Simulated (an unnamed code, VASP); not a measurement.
# Cross-check of TiSn between VASP and the unnamed code

Wanted: the spread between two codes on one cell, functional and k mesh. The cell is generated by rule, not measured, and may not be a known phase. The cell is taken from a series of runs on this material, whose earlier steps may have relaxed, scaled, displaced or heated it; both programs get it as it stands.

Main program and level: unnamed code; plane waves, with VASP 6.6.1 beside it; PBEsol.

The structure was built from a prototype and need not be the compound's stable phase.

### Step 1. The starting structure

Symmetry: P6_3/mmc, No. 194, hexagonal system. The conventional cell has a = 3.848 Å, b = 3.848 Å, c = 6.157 Å, α = 90.00°, β = 90.00°, γ = 120.00°. Nearest to Ti lie 6 Sn at 2.70 Å. Nearest to Sn lie 6 Ti at 2.70 Å. Farther neighbours are not listed.

Structure file:

```xyz
4
Lattice="3.8479 0.0000 0.0000 -1.9239 3.3323 0.0000 0.0000 0.0000 6.1566" Properties=species:S:1:pos:R:3 pbc="T T T"
Ti    0.0000    0.0000    0.0000
Ti    0.0000    0.0000    3.0783
Sn    0.0000    2.2216    1.5391
Sn    1.9239    1.1108    4.6174
```

### Step 2. VASP: single point, PBEsol

With cell and atoms fixed, the geometry can't cause a difference; cores, projectors, grids and the points listed under the comparison can.

Lines of VASP's logs that name or quote its potential files are left out.

Contents of INCAR:

```
SYSTEM = TiSn
PREC = Accurate
ENCUT = 500
EDIFF = 1E-06
NELM = 120
ISMEAR = 0
SIGMA = 0.1
LREAL = .FALSE.
ALGO = Normal
GGA = PS
NBANDS = 32
LASPH = .TRUE.
LORBIT = 11
LWAVE = .FALSE.
LCHARG = .FALSE.
ISIF = 2
GGA_COMPAT = .FALSE.
```

Contents of POSCAR:

```
TiSn
1.0
    3.8478600000      0.0000000000      0.0000000000
   -1.9239300000      3.3323500000      0.0000000000
    0.0000000000      0.0000000000      6.1565800000
Ti Sn
2 2
Direct
    0.0000000000      0.0000000000      0.0000000000
    0.0000000000      0.0000000000      0.5000000000
    0.3333333333      0.6666666667      0.2500000000
    0.6666666667      0.3333333333      0.7500000000
```

Contents of KPOINTS:

```
Automatic mesh
0
Gamma
6 6 4
0 0 0
```

The projector-augmented-wave data sets are Ti_sv and Sn_d (PBE family, release 64).

On the command line:

```bash
> mpirun -np 1 vasp_std
```

Numbers of over 12 decimals in the logs are rounded to 6 here.

The program printed:

```text
[banner, memory and clock lines left out]
running    1 mpi-ranks, on    1 nodes
 distrk:  each k-point on    1 cores,    1 groups
 distr:  one band on    1 cores,    1 groups

 POSCAR found type information on POSCAR TiSn
 POSCAR found :  2 types and       4 ions
|                                                                             |
|               ----> ADVICE to this user running VASP <----                  |
|                                                                             |
|     You enforced a specific xc type in the INCAR file but a different       |
|     [... a line on the potential file left out ...]
|     I HOPE YOU KNOW WHAT YOU ARE DOING!                                     |
|                                                                             |

 LDA part: xc-table for (Slater+PW92), standard interpolation
 POSCAR, INCAR and KPOINTS ok, starting setup
 FFT: planning ... GRIDC
 FFT: planning ... GRID_SOFT
 FFT: planning ... GRID
 WAVECAR not read
 entering main loop
       N       E                     dE             d eps       ncg     rms          rms(c)
DAV:   1     0.571505511492E+03    0.57151E+03   -0.26287E+04  1360   0.245E+03
DAV:   2     0.464633603452E+02   -0.52504E+03   -0.51803E+03  1344   0.604E+02
DAV:   3    -0.237630461537E+02   -0.70226E+02   -0.69131E+02  1960   0.203E+02
DAV:   4    -0.289640855505E+02   -0.52010E+01   -0.51768E+01  1960   0.490E+01
DAV:   5    -0.291961163168E+02   -0.23203E+00   -0.23200E+00  1952   0.821E+00    0.152E+01
DAV:   6    -0.257871834214E+02    0.34089E+01   -0.32417E+01  1656   0.348E+01    0.487E+00
DAV:   7    -0.254452447842E+02    0.34194E+00   -0.46219E+00  1720   0.155E+01    0.330E+00
DAV:   8    -0.254083902621E+02    0.36855E-01   -0.52037E-01  1720   0.539E+00    0.952E-01
DAV:   9    -0.254031930982E+02    0.51972E-02   -0.92901E-02  1680   0.237E+00    0.472E-01
DAV:  10    -0.254048035187E+02   -0.16104E-02   -0.69009E-03  1968   0.650E-01    0.701E-02
DAV:  11    -0.254046820599E+02    0.12146E-03   -0.16734E-03  1928   0.295E-01    0.725E-02
DAV:  12    -0.254046683553E+02    0.13705E-04   -0.22197E-04  1832   0.948E-02    0.162E-02
DAV:  13    -0.254046662663E+02    0.20890E-05   -0.16065E-05  1808   0.291E-02    0.486E-03
DAV:  14    -0.254046675306E+02   -0.12643E-05   -0.13851E-06  1160   0.113E-02    0.144E-03
DAV:  15    -0.254046672598E+02    0.27077E-06   -0.20478E-07   880   0.494E-03
   1 F= -.25404667E+02 E0= -.25396456E+02  d E =-.164231E-01
```

Parts of OUTCAR (step 2):

```text
ion  position               nearest neighbor table
   1  0.000  0.000  0.000-   3 2.70   4 2.70   4 2.70   3 2.70   4 2.70   3 2.70
   2  0.000  0.000  0.500-   3 2.70   4 2.70   4 2.70   3 2.70   4 2.70   3 2.70
   3  0.333  0.667  0.250-   1 2.70   2 2.70   1 2.70   2 2.70   1 2.70   2 2.70
   4  0.667  0.333  0.750-   1 2.70   2 2.70   1 2.70   2 2.70   1 2.70   2 2.70

  LATTYP: Found a hexagonal cell.
 ALAT       =     3.8478600000
 C/A-ratio  =     1.6000010395

 Subroutine GETGRP returns: Found 24 space group operations
 (whereof 12 operations were pure point group operations)

The static configuration has the point symmetry D_3d.
 The point group associated with its full space group is D_6h.

 Found     21 irreducible k-points:

   k-points           NKPTS =     21   k-points in BZ     NKDIM =     21   number of bands    NBANDS=     32

   dimension x,y,z NGX =    28 NGY =   28 NGZ =   48
   dimension x,y,z NGXF=    56 NGYF=   56 NGZF=   96

   ENCUT  =  500.0 eV  36.75 Ry    6.06 a.u.   7.02  7.02 11.22*2*pi/ulx,y,z

   NELECT =      52.0000    total number of electrons

 k-points in reciprocal lattice and weights: Automatic mesh
   0.00000000  0.00000000  0.00000000       0.007
   0.16666667  0.00000000  0.00000000       0.042
   0.33333333  0.00000000  0.00000000       0.042
   0.50000000  0.00000000  0.00000000       0.021
   0.16666667  0.16666667  0.00000000       0.042
   0.33333333  0.16666667  0.00000000       0.083
   0.33333333  0.33333333  0.00000000       0.014
   0.00000000  0.00000000  0.25000000       0.014
   0.16666667  0.00000000  0.25000000       0.083
[...]
0.33333333  0.16666667  0.50000000       0.083
   0.33333333  0.33333333  0.50000000       0.014

 average (electrostatic) potential at core
       1 -71.6577       2 -71.6577       3 -96.8387       4 -96.8387

 E-fermi :   8.8849

 k-point     1 :       0.0000    0.0000    0.0000
  band No.  band energies     occupation
    ...
     20       2.2441      2.00000
     21       4.2885      2.00000
     22       7.5168      2.00000
     23       7.5168      2.00000
     24       8.2487      2.00000
     25       9.2922      0.00000
     26       9.2922      0.00000
     27       9.5324      0.00000
     28       9.5324      0.00000
     29      10.7267      0.00000
    ...

 k-point     2 :       0.1667    0.0000    0.0000
  band No.  band energies     occupation
    ...
     21       4.7382      2.00000
     22       7.1649      2.00000
     23       7.6410      2.00000
     24       8.1193      2.00000
     25       8.7991      1.77504
     26       8.9486      0.36758
     27       8.9985      0.10798
     28       9.7237      0.00000
     29      10.5018      0.00000
     30      10.7271      0.00000
    ...

 k-point     3 :       0.3333    0.0000    0.0000
  band No.  band energies     occupation
    ...
     22       5.9225      2.00000
     23       7.3423      2.00000
     24       7.6898      2.00000
     25       8.0527      2.00000
     26       8.3410      2.00000
     27       8.9424      0.41577
     28      10.1528      0.00000
     29      10.2443      0.00000
     30      10.7439      0.00000
     31      10.7781      0.00000
    ...

  Total        4.4456367      4.4456513      7.5060291      0.0000000      0.0000000      0.0000000
  in kB       90.2267156     90.2270129    152.3391140      0.0000000      0.0000000      0.0000000
  external PRESSURE =     110.9309475 kB  Pullay stress =       0.0000000 kB

  energy-cutoff  :      500.00
  volume of cell :       78.94
      direct lattice vectors                 reciprocal lattice vectors
     3.847860000  0.000000000  0.000000000     0.259884715  0.150044263  0.000000000
    -1.923930000  3.332350000  0.000000000     0.000000000  0.300088526  0.000000000
     0.000000000  0.000000000  6.156580000     0.000000000  0.000000000  0.162427841

 POSITION                                       TOTAL-FORCE (eV/Angst)
 -----------------------------------------------------------------------------------
      0.00000      0.00000      0.00000        -0.000000      0.000000      0.000000
      0.00000      0.00000      3.07829        -0.000000      0.000000      0.000000
     -0.00000      2.22157      1.53914        -0.000000     -0.000000     -0.000000
      1.92393      1.11078      4.61744         0.000000      0.000000     -0.000000
 -----------------------------------------------------------------------------------
    total drift:                                0.000000     -0.000000      0.000000

  FREE ENERGIE OF THE ION-ELECTRON SYSTEM (eV)
  ---------------------------------------------------
  free  energy   TOTEN  =       -25.4046672598 eV

  energy  without entropy=      -25.3882441199  energy(sigma->0) =      -25.39645569

 total charge
# of ion       s       p       d       tot
------------------------------------------
    1        2.192   6.142   1.964  10.297
    2        2.192   6.142   1.964  10.297
    3        1.181   1.474   9.988  12.643
    4        1.181   1.474   9.988  12.643
--------------------------------------------------
tot          6.746  15.232  23.903  45.881

[... 3 further parts left out ...]
```

The run ends at a pressure of 11.09 GPa.

### Step 3. The unnamed code: single point, PBEsol

The unnamed code runs on its default PAW (the set named soft_2) files.

The same cell, functional, mesh and smearing now go to the unnamed code, which takes its cutoff from its data sets.

Contents of input.yaml:

```yaml
crystal:
  lattice:
    - [3.84786, 0.0, 0.0]
    - [-1.92393, 3.33235, 0.0]
    - [0.0, 0.0, 6.15658]
  atoms:
    - { symbol: Ti, position: [0.0, 0.0, 0.0] }
    - { symbol: Ti, position: [0.0, 0.0, 0.5] }
    - { symbol: Sn, position: [0.333333, 0.666667, 0.25] }
    - { symbol: Sn, position: [0.666667, 0.333333, 0.75] }
kpoints:
  mp_grid: { grid: [6, 6, 4] }
hamiltonian:
  xc: pbesol
scf:
  occupations: { method: gaussian, width: 0.1 }
output:
  forces: true
  stress: true
  eigenvalues: true
```

On the command line:

```bash
> dft run input.yaml --threads 4 --pin off --max-ram 7168MiB --backend cpu --events-out ev --progress --plain --runs-dir out
```

The program printed:

```text
Warning: the atoms were moved onto the symmetric positions of the space group found under crystal.symmetry.tolerance 1.0e-5 (fractional; no operation is sought that the atoms, as they stand in a round, miss by more than twice it, and no atom is moved by as much as it), and the run uses the moved positions. Before a round's move an operation carried an atom to 3.85e-6 Å from where it should land, the largest such dist [...]
Engine: dft, x86_64-unknown-linux-gnu
Pseudopotentials: kind: paw
Pseudopotential: Ti, paw, valence charge 12, recommended cutoff 420 eV (normal), Ti.paw
Pseudopotential: Sn, paw, valence charge 14, recommended cutoff 420 eV (normal), Sn.paw
Functional definition: PBEsol
  exchange = pbesol_x
  correlation = pbesol_c
Crystal: 4 atoms, lattice volume = 78.942 Å³
Basis set: ecut = 420 eV, 1557 PW (Γ), exchange–correlation on 54×54×90 points (8 copies of the dense FFT grid, shifted against one another)
Bands: 32, of which v1, the nominal top of the filled ones, is band 26 counted from 1 (25 counted from 0)
Symmetry: 24 space group operations
Space group: P63/mmc (ITA 194), of the structure as read, at distance tolerance 4.3e-5 Å
k-points: 21 of 144
Non-local potential: Ti, projectors of the file, l = 0: 3, l = 1: 2, l = 2: 3, l = 3: 1
Non-local potential: Sn, projectors of the file, l = 0: 2, l = 1: 2, l = 2: 2, l = 3: 2
PAW form: soft (Blöchl's): semilocal exchange-correlation on the pseudo side does not see the compensation charge
PAW frozen core: Ti, regenerated for the run's functional, and the local potential with it (the file was generated under x = pbe(κ = 0.804, μ = 0.219515), c = pbe(β = 0.066725))
PAW frozen core: Sn, regenerated for the run's functional, and the local potential with it (the file was generated under x = pbe(κ = 0.804, μ = 0.219515), c = pbe(β = 0.066725))
PAW one-centre angular grid: Ti, 590 points (default); XC on 64 Gauss nodes
PAW one-centre angular grid: Sn, 590 points (default); XC on 64 Gauss nodes
Initial density: superposition of atomic densities (neutral atoms: chi_scale 0, normalization atom), corrected by the library's trained network
Initial wavefunctions: pseudopotential atomic-orbital guess
Functional: x = pbesol(κ = 0.804, μ = 0.123457), c = pbesol(β = 0.046)
SCF iter   1: F=—  HF=-16847.584512 eV  |F-HF|=—  |Δ(HF+E_count)|=         —  Δρ=9.08e-3  dr2=7.38e-2  ethr=1.77e-3  ⟨swp⟩=5.9  Hψ=2854  notcnv=0
preconditioner: auto → Kerker (q_TF=auto, 2.545 Å⁻¹)  [metal: Δε(μ)=0.039 eV  Ē_g=14.302 eV  σ=0.100 eV  W_gap=0.21  n_scr=22 (ndim 8)  ℏωp=25.1 eV  f_vac=0.000  D(μ)=3.08/eV (n_scr^D=22)]
SCF iter   2: F=—  HF=-16847.570215 eV  |F-HF|=—  |Δ(HF+E_count)|=   1.43e-2  Δρ=3.26e-3  dr2=1.00e-2  ethr=1.42e-4  ⟨swp⟩=2.0  Hψ=985  notcnv=0  defer=27
SCF iter   3: F=—  HF=-16847.568104 eV  |F-HF|=—  |Δ(HF+E_count)|=   2.11e-3  Δρ=8.46e-4  dr2=7.85e-4  ethr=1.93e-5  ⟨swp⟩=2.0  Hψ=776  notcnv=0  defer=27
SCF iter   4: F=—  HF=-16847.567914 eV  |F-HF|=—  |Δ(HF+E_count)|=   1.90e-4  Δρ=1.78e-4  dr2=4.46e-5  ethr=1.51e-6  ⟨swp⟩=2.0  Hψ=810  notcnv=0  defer=27
SCF iter   5: F=—  HF=-16847.567895 eV  |F-HF|=—  |Δ(HF+E_count)|=   1.94e-5  Δρ=5.28e-5  dr2=2.45e-6  ethr=8.57e-8  ⟨swp⟩=2.0  Hψ=809  notcnv=0  defer=27
SCF iter   6: F=—  HF=-16847.567894 eV  |F-HF|=—  |Δ(HF+E_count)|=   5.85e-7  Δρ=1.57e-5  dr2=1.53e-7  ethr=4.71e-9  ⟨swp⟩=2.0  Hψ=1018  notcnv=0  defer=27
SCF iter   7: F=-16847.567894 eV  HF=-16847.567894 eV  |F-HF|=8.08e-10  |Δ(HF+E_count)|=   8.40e-9  Δρ=3.22e-6  dr2=7.61e-9  ethr=1.92e-10  ⟨swp⟩=8.5  Hψ=2638  notcnv=0
SCF 1 converged in 7 iterations: F = -16847.567894 eV  dr2 = 7.61e-9
  greatest PAW one-centre occupation: 0.999 electrons in one spin orbital (limit 2), on the Ti atom at site 0 (counted from 0), in its partial waves of l = 0
SCF converged after 7 iterations
Free energy (F): -16847.567894 eV
Harris-Foulkes:  -16847.567894 eV  (|F-HF|=8.08e-10)
Internal energy: -16847.551596 eV  (E = F + TS)
E sigma→0 (E₀):  -16847.559745 eV
Entropy (-TS):   -0.016298 eV (-4.074 meV/atom)
Fermi energy:    12.968415 eV
--- Per-component energies (eV) ---
  E_band       = -404.590969
  E_kinetic    = 930.141160
  E_local      = -3205.423311  (includes V_loc(G=0)·N_el)
  E_nonlocal   = -39.949283
  E_hartree    = 1704.547942
  E_xc         = -956.132697
  E_vxc        = -442.772859  (∫ρ·V_xc dr)
  E_paw        = -10178.519229  (= ΣΔE_a)
  E_vpaw       = -1055.681926  (= ΣTr[D̂ρ^β])
  E_aug_tail   = 0.000214  (compensation charges beyond the density's cutoff)
  E_ewald      = -5103.064841
  E_core_change = 0.848448  (= ΣΔE_core)
  E_smearing   = -0.016298  (= −TS)
  E_closure    = -0.000000  (closes the sum)
  Σ components = -16847.567894   (vs F -16847.567894, Δ=0.00e0)
--- Forces (eV/Å), atoms counted from 1 ---
  atom   1  Ti    -0.00000000     0.00000000     0.00000000
  atom   2  Ti    -0.00000000     0.00000000    -0.00000000
  atom   3  Sn    -0.00000000    -0.00000000     0.00000000
  atom   4  Sn     0.00000000     0.00000000     0.00000000
  max |Σ_I F_I| component: 9.25e-18 eV/Å
--- Stress (GPa, compression-positive) ---
        9.051086       0.000000      -0.000000
        0.000000       9.051086      -0.000000
        0.000000      -0.000000      15.257749
  P = ⅓ Tr σ = 11.1200 GPa (111.200 kbar)
--- Band table (eV; the first three rows and the last of 21) ---
  k-point 0: bands = [... 22 lower, 11.6006, 12.3274, 13.3758, 13.3758, 13.6204, 13.6204, 14.8150, 14.8150, ... 2 higher]
  k-point 1: bands = [... 22 lower, 11.8200, 12.2851, 13.2155, 13.2155, 13.5167, 13.5167, 14.4274, 14.4274, ... 2 higher]
  k-point 2: bands = [... 22 lower, 12.4289, 12.4289, 12.4289, 12.4289, 13.9008, 13.9008, 13.9008, 13.9009, ... 2 higher]
  k-point 20: bands = [... 22 lower, 10.6615, 10.6615, 12.0819, 12.0819, 13.7251, 13.7251, 14.3028, 14.3028, ... 2 higher]
```

It took 2.9 s on 4 threads of AMD EPYC 7R43 (Zen 3), shared host.

In the SCF lines HF is the Harris–Foulkes energy and dr2 the Hartree energy of the density residual, in eV; the loop may stop once dr2 is under the threshold and the program's other checks hold. Hψ counts applications of the Hamiltonian.

The run ends at a pressure of 11.12 GPa.

### Step 4. Side by side

Known differences besides the potentials themselves: the cutoff is 420 eV in the unnamed code and 500 eV in VASP; the unnamed code makes its cores anew for this functional, VASP keeps those of its PBE data sets. Total energies have different zeros and are not compared.

The two programs side by side:

| quantity | unnamed code | VASP | difference |
| --- | --- | --- | --- |
| pressure (GPa) | 11.12 | 11.09 | +0.03 |

### Step 5. What came out

```yaml
difference_in_pressure_single_point_pbesol: 0.027 GPa
```

**Reading.** The difference in pressure is 0.027 GPa (single point, PBEsol), within the 1 GPa picked in this series as the mark of a large difference. How closely two codes agree says nothing of how well the functional describes the real material.

[Lines on the potential files, build, host, timing and source positions are cut from VASP's logs without a mark.]

[Logs are printed without paths, hosts, clocks, repeated set-up lines and the standing remarks that a program may print on its own settings, such as how far it seeks lower states.]

[Hosts, paths, dates, database ids (printed as entryN), source tags and the programs' standing remarks are cut or masked in the printed files.]

[VASP runs that did not converge can be left out without a line of their own.]
